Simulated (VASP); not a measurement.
VASP runs on HfAs (space group P6_3/mmc) share one base input (LDA (Ceperley-Alder, Perdew-Zunger), plane waves, VASP's LDA PAW potentials (set 64)) and change the settings named in each case.

**POSCAR**
```
HfAs
1
    3.7867000000     0.0000000000     0.0000000000
   -1.8933500000     3.2793780000     0.0000000000
    0.0000000000     0.0000000000    12.6822800000
Hf As
4 4
Direct
  0.3333330000   0.6666670000   0.3830700000
  0.6666670000   0.3333330000   0.6169300000
  0.6666670000   0.3333330000   0.8830700000
  0.3333330000   0.6666670000   0.1169300000
  0.6666670000   0.3333330000   0.2500000000
  0.3333330000   0.6666670000   0.7500000000
  0.0000000000   0.0000000000   0.5000000000
  0.0000000000   0.0000000000   0.0000000000
```

**KPOINTS**
```
Automatic mesh
0
Gamma
5 5 2
0 0 0
```

### INCAR
```
ISIF  =  2   ! forces and stress, cell fixed
NELM  =  100
PREC  =  Accurate
SYSTEM  =  HfAs
ENCUT  =  300   ! plane-wave cut-off (eV)
ISMEAR  =  -1   ! Fermi-Dirac
EDIFF  =  1E-6   ! SCF stop (eV)
LCHARG  =  .FALSE.
LASPH  =  .TRUE.
LWAVE  =  .FALSE.
ALGO  =  Normal   ! blocked Davidson
LMAXMIX  =  6   ! l cut-off of mixed one-centre charges
LREAL  =  .FALSE.   ! projection in real space or not
SIGMA  =  0.1
```

POTCAR, in this order: Hf_pv As (LDA.64 set). Program: vasp_std.

```json
[
 {"change": "base run", "E (eV/atom)": "-9.1211", "P (GPa)": "-5.74", "−TS (eV)": "-0.0906"},
 {"change": "GGA = PS, POTCAR Hf_pv As (PBE.64 set)", "E (eV/atom)": "-8.8528", "P (GPa)": "-2.76", "−TS (eV)": "-0.0883"},
 {"change": "GGA_COMPAT = .FALSE., LNONCOLLINEAR = .TRUE., LSORBIT = .TRUE., MAGMOM = 0.0 0.0 0.0 0.0 0.0 0.0 0.0 0.0 0.0 0.0 0.0 0.0 0.0 0.0 0.0 0.0 0.0 0.0 0.0 0.0 0.0 0.0 0.0 0.0, program vasp_ncl", "E (eV/atom)": "___", "P (GPa)": "___", "−TS (eV)": "___"},
 {"change": "KPOINTS 7×7×2 Γ-centred mesh", "E (eV/atom)": "-9.1234", "P (GPa)": "-5.75", "−TS (eV)": "-0.0976"}
]
```

Task: Some entries are withheld; supply them.

Result: 
- GGA_COMPAT = .FALSE., LNONCOLLINEAR = .TRUE., LSORBIT = .TRUE., MAGMOM = 0.0 0.0 0.0 0.0 0.0 0.0 0.0 0.0 0.0 0.0 0.0 0.0 0.0 0.0 0.0 0.0 0.0 0.0 0.0 0.0 0.0 0.0 0.0 0.0, program vasp_ncl, E (eV/atom): -9.4802
- GGA_COMPAT = .FALSE., LNONCOLLINEAR = .TRUE., LSORBIT = .TRUE., MAGMOM = 0.0 0.0 0.0 0.0 0.0 0.0 0.0 0.0 0.0 0.0 0.0 0.0 0.0 0.0 0.0 0.0 0.0 0.0 0.0 0.0 0.0 0.0 0.0 0.0, program vasp_ncl, P (GPa): -5.72
- GGA_COMPAT = .FALSE., LNONCOLLINEAR = .TRUE., LSORBIT = .TRUE., MAGMOM = 0.0 0.0 0.0 0.0 0.0 0.0 0.0 0.0 0.0 0.0 0.0 0.0 0.0 0.0 0.0 0.0 0.0 0.0 0.0 0.0 0.0 0.0 0.0 0.0, program vasp_ncl, −TS (eV): -0.0810

Energies of different potentials or functionals have different zeros. At this cut-off the stress carries a Pulay error, which pulls relaxed volumes low.

The structure comes from a computed database's HfAs entry; how it stands against other phases isn't given here. The cell was not relaxed at this level.
